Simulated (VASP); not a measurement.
## Ga2PN: relaxation of cell and atoms with PBE

Ga2PN:

```xyz
4
Lattice="2.5004 -4.5126 0.0000 2.5004 4.5126 0.0000 0.0000 0.0000 3.2474" Properties=species:S:1:pos:R:3 pbc="T T T"
Ga    2.5004   -1.5509    1.6237
Ga    2.5004    1.5509    1.6237
P     0.0000    0.0000    0.0000
N     2.5004    0.0000    0.0000
```

The cell was built by a generator and needn't be a form met in nature.

| Item | Value |
| --- | --- |
| Program | VASP 6.6.1 |
| Task | relaxation of cell and atoms |
| Functional | PBE |
| Potentials or basis | VASP PAW PBE potentials, release 64 (Ga_d, P, N) |
| Cutoff | 520 eV |
| k mesh | 4 × 4 × 5 |
| Occupations | gaussian, width 0.15 eV |
| Spin | no spin polarisation |
| Further INCAR settings | PREC = Normal; ALGO = Fast; EDIFF = 0.0001; IBRION = 2; EDIFFG = -0.08; NSW = 24; ISIF = 3 |

```yaml
Relaxed_volume: 14.04 Å³/atom
Relaxed_cell: a = 4.536 Å, b = 4.536 Å, c = 3.047 Å, α = 90.00°, β = 90.00°, γ = 116.41°
Space_group_after_relaxing_to_0.05_Å: Cmmm (No. 65)
Energy_gained_by_relaxing: 220.3 meV/atom
Ionic_steps: 11
Pressure_after_relaxing: -0.4 GPa
Largest_force_after_relaxing: 0.067 eV/Å
Band_gap_on_the_k_mesh: none (metal or under the smearing width)
```

Forces in eV/Å, atoms in the order of the input:
```
Ga   0.000 -0.067  0.000
Ga   0.000  0.067  0.000
P    0.000  0.000  0.000
N    0.000  0.000  0.000
```

Stress tensor (GPa, compression positive):
```
-0.21  0.00  0.00
 0.00 -0.47  0.00
 0.00  0.00 -0.57
```

The path:
```csv
step,energy change (eV),largest force (eV/Å),pressure (GPa),volume (Å³)
1,0.0000,0.4455,-11.57,73.28
2,-0.6410,1.1209,-1.70,60.13
3,-0.6436,1.2233,-0.37,59.49
4,-0.7597,0.6967,-0.15,57.27
5,-0.7904,0.0001,4.42,54.12
6,-0.8003,0.3175,2.16,55.19
7,-0.8000,0.1938,3.67,54.89
8,-0.8618,0.2328,-0.38,56.64
9,-0.8623,0.3064,-2.07,56.95
10,-0.8624,0.2088,-1.13,56.79
11,-0.8811,0.0666,-0.42,56.16
```

Final structure:
```cif
data_structure
_symmetry_space_group_name_H-M 'P 1'
_symmetry_Int_Tables_number 1
_cell_length_a 4.5363
_cell_length_b 4.5363
_cell_length_c 3.0472
_cell_angle_alpha 90.000
_cell_angle_beta 90.000
_cell_angle_gamma 116.415
_cell_volume 56.16
loop_
_atom_site_label
_atom_site_type_symbol
_atom_site_fract_x
_atom_site_fract_y
_atom_site_fract_z
_atom_site_occupancy
Ga1 Ga 0.68955 0.31045 0.50000 1
Ga2 Ga 0.31045 0.68955 0.50000 1
P1 P 0.00000 0.00000 0.00000 1
N1 N 0.50000 0.50000 0.00000 1
```

Levels at points of the mesh, in eV from the Fermi level:
| k point | band 16 | band 17 | band 18 | band 19 | band 20 | band 21 |
| --- | --- | --- | --- | --- | --- | --- |
| (0.00, 0.00, 0.00) | -3.48 | -2.52 | -1.91 | 2.57 | 3.94 | 4.27 |
| (0.50, 0.00, 0.00) | -1.90 | -0.92 | -0.41 | 1.59 | 2.11 | 5.27 |
| (0.50, 0.50, 0.00) | -2.01 | 0.26 | 0.98 | 2.61 | 2.98 | 4.12 |

Run time: 48 s on 2 MPI ranks on Intel(R) Xeon(R) Platinum 8375C CPU @ 2.90GHz (Ice Lake), with other jobs on the host, peak memory 0.16 GiB a rank.

Caveat: the k mesh is coarse (spacing up to 0.39 Å⁻¹), so the values aren't converged; the volume moved by over 15 % at a fixed basis, so the end points are rough; the relaxation stopped at a loose force limit of 0.08 eV/Å, so its end isn't a converged minimum.
